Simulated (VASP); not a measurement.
Computed with LDA (Ceperley-Alder, Perdew-Zunger), VASP's LDA PAW potentials (set 64) (plane waves; VASP).

A VASP calculation is set up with these files.

**INCAR**
```
SYSTEM = BaAl4
PREC = Accurate; ENCUT = 400; LREAL = .FALSE.
LASPH = .TRUE.; ICHARG = 11
EDIFF = 1E-7; NELM = 100; ALGO = Normal
LMAXMIX = 4
ISMEAR = 0; SIGMA = 0.05
LWAVE = .FALSE.; LCHARG = .FALSE.; LORBIT = 11
```

POSCAR:
```
BaAl4
5.5682320
 -0.4032065328   0.4032065328   0.9999999993
  0.4032065328  -0.4032065328   0.9999999993
  0.4032065328   0.4032065328  -0.9999999993
Ba Al
1 4
direct
  0.0000000000   0.0000000000   0.0000000000
  0.7500000000   0.2500000000   0.5000000000
  0.2500000000   0.7500000000   0.5000000000
  0.3814737653   0.3814737653   0.0000000000
  0.6185262347   0.6185262347   0.0000000000
```

**KPOINTS**
```
k-points along high-symmetry lines
10
Line-mode
Reciprocal
  0.000000   0.000000   0.000000 ! GAMMA
  0.000000   0.000000   0.500000 ! X

  0.000000   0.000000   0.500000 ! X
  0.250000   0.250000   0.250000 ! P

  0.250000   0.250000   0.250000 ! P
  0.000000   0.500000   0.000000 ! N

  0.000000   0.500000   0.000000 ! N
  0.000000   0.000000   0.000000 ! GAMMA

  0.000000   0.000000   0.000000 ! GAMMA
  0.500000   0.500000  -0.500000 ! M

  0.500000   0.500000  -0.500000 ! M
  0.291638   0.708362  -0.291638 ! S

 -0.291638   0.291638   0.291638 ! S_0
  0.000000   0.000000   0.000000 ! GAMMA

  0.000000   0.000000   0.500000 ! X
 -0.083276   0.083276   0.500000 ! R

  0.500000   0.500000  -0.083276 ! G
  0.500000   0.500000  -0.500000 ! M
```

POTCAR, in this order: Ba_sv Al (LDA.64 set). Program: vasp_std. Read from the step before: CHGCAR.

The resulting files:

File OUTCAR:
```
 ion  position               nearest neighbor table
   1  0.000  0.000  0.000-   5 3.44   5 3.44   5 3.44   4 3.44   5 3.44   4 3.44   4 3.44   4 3.44
                             2 3.58   3 3.58   2 3.58   3 3.58   2 3.58   2 3.58   3 3.58   3 3.58
   2  0.750  0.250  0.500-   4 2.68   5 2.68   4 2.68   5 2.68   3 3.18   3 3.18   3 3.18   3 3.18
                             1 3.58   1 3.58   1 3.58   1 3.58
   3  0.250  0.750  0.500-   4 2.68   5 2.68   4 2.68   5 2.68   2 3.18   2 3.18   2 3.18   2 3.18
                             1 3.58   1 3.58   1 3.58   1 3.58
   4  0.381  0.381  0.000-   5 2.64   3 2.68   2 2.68   3 2.68   2 2.68   1 3.44   1 3.44   1 3.44
                             1 3.44
   5  0.619  0.619  0.000-   4 2.64   2 2.68   3 2.68   2 2.68   3 2.68   1 3.44   1 3.44   1 3.44
                             1 3.44
  LATTYP: Found a body centered tetragonal cell.
 ALAT       =     4.4902950368
 C/A-ratio  =     2.4801185448
 Subroutine PRICEL returns:
 Original cell was already a primitive cell.
 Subroutine GETGRP returns: Found 16 space group operations
The static configuration has the point symmetry D_4h.
The dynamic configuration has the point symmetry D_4h.
 Subroutine INISYM returns: Found 16 space group operations
   k-points           NKPTS =     90   k-points in BZ     NKDIM =     90   number of bands    NBANDS=     15
   number of dos      NEDOS =    301   number of ions     NIONS =      5
   total plane-waves  NPLWV =  74088
   dimension x,y,z NGX =    42 NGY =   42 NGZ =   42
   dimension x,y,z NGXF=    84 NGYF=   84 NGZF=   84
   ions per type =               1   4
   PREC   = accura    normal or accurate (medium, high low for compatibility)
   ISTART =      0    job   : 0-new  1-cont  2-samecut
   ICHARG =     11    charge: 1-file 2-atom 10-const
   ISPIN  =      1    spin polarized calculation?
   LNONCOLLINEAR =      F non collinear calculations
   LSORBIT =      F    spin-orbit coupling
   INIWAV =      1    electr: 0-lowe 1-rand  2-diag
   ENCUT  =  400.0 eV  29.40 Ry    5.42 a.u.  10.45 10.45 10.45*2*pi/ulx,y,z
   NELM   =    100;   NELMIN=  2; NELMDL= -5     # of ELM steps
   EDIFF  = 0.1E-06   stopping-criterion for ELM
   LREAL  =      F    real-space projection
   NLSPLINE    = F    spline interpolate recip. space projectors
   LMAXMIX     =    4 max onsite mixed and CHGCAR
   VOSKOWN=      0    Vosko Wilk Nusair interpolation
...
```

OSZICAR:
```
       N       E                     dE             d eps       ncg     rms          rms(c)
DAV:   1     0.664238619436E+02    0.66424E+02   -0.75726E+03  2700   0.992E+02
DAV:   2    -0.156333011775E+02   -0.82057E+02   -0.80109E+02  3800   0.156E+02
DAV:   3    -0.202271856075E+02   -0.45939E+01   -0.45401E+01  3607   0.382E+01
DAV:   4    -0.203244168527E+02   -0.97231E-01   -0.97184E-01  3777   0.601E+00
DAV:   5    -0.203270709808E+02   -0.26541E-02   -0.26541E-02  3960   0.693E-01
DAV:   6    -0.203270834909E+02   -0.12510E-04   -0.12510E-04  3825   0.569E-02
DAV:   7    -0.203270836368E+02   -0.14587E-06   -0.14599E-06  3928   0.524E-03
DAV:   8    -0.203270836378E+02   -0.10077E-08   -0.95870E-09  2745   0.500E-04
   1 F= -.20327084E+02 E0= -.20325610E+02  d E =-.294685E-02
```

File OUTCAR:
```
 val. band max:        5.2397930477   @ k =   0.0000   0.3333   0.0000

 cond. band min:       5.2660062804   @ k =  -0.0972   0.0972   0.0972



 k-point     1 :       0.0000    0.0000    0.0000
  band No.  band energies     occupation
      1     -22.2261      2.00000
      2      -7.7208      2.00000
      3      -7.4819      2.00000
      4      -7.4819      2.00000
      5      -3.7376      2.00000
      6       1.1321      2.00000
      7       1.1712      2.00000
      8       2.9615      2.00000
      9       2.9615      2.00000
     10       3.7362      2.00000
     11       4.6627      2.00000
     12       6.0735      0.00000
     13       6.0735      0.00000
     14       6.3925      0.00000
     15       8.2159      0.00000

 k-point     2 :       0.0000    0.0000    0.0556
  band No.  band energies     occupation
      1     -22.2250      2.00000
      2      -7.7174      2.00000
      3      -7.4988      2.00000
      4      -7.4912      2.00000
      5      -3.6796      2.00000
      6       1.0550      2.00000
      7       1.2190      2.00000
      8       2.5223      2.00000
      9       3.0362      2.00000
     10       4.2560      2.00000
     11       4.5778      2.00000
     12       5.6959      0.00000
     13       6.2509      0.00000
     14       6.4456      0.00000
     15       8.3787      0.00000

 k-point     3 :       0.0000    0.0000    0.1111
  band No.  band energies     occupation
      1     -22.2220      2.00000
      2      -7.7079      2.00000
      3      -7.5442      2.00000
      4      -7.5180      2.00000
      5      -3.5115      2.00000
      6       0.8740      2.00000
      7       1.3439      2.00000
      8       1.9132      2.00000
      9       3.1974      2.00000
     10       4.4050      2.00000
     11       4.9631      2.00000
     12       5.1064      1.99993
     13       6.6230      0.00000
     14       6.6973      0.00000
     15       8.4758      0.00000

...
```

The density is held fixed in this step, so its total energy and stress have no physical meaning. Unless said otherwise, spin-orbit coupling is left out, though it shifts the bands of the heavy elements here.

The compound is BaAl4 in the sg139 structure. It was relaxed first.
